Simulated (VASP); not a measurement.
Relaxed, unreconstructed slabs of SiC (wurtzite). All values below come from PBE GGA, VASP's PBE PAW potentials (set 64) (plane waves; VASP 6.6.1).

Slab and bulk use different k-meshes, so the surface energy is good to a few per cent at best.

Question: Order the faces (110) [24 atoms], (100) [24 atoms] by surface energy, lowest first.

Answer: (100) [24 atoms] (2.35 J/m²), (110) [24 atoms] (2.58 J/m²)

Runs of the series that failed, ran out of time, didn't relax or are held back are left out, and each face is given by its thickest slab.

The cell is a thin slab with vacuum, built from SiC (wurtzite, the rare 2H polytype).
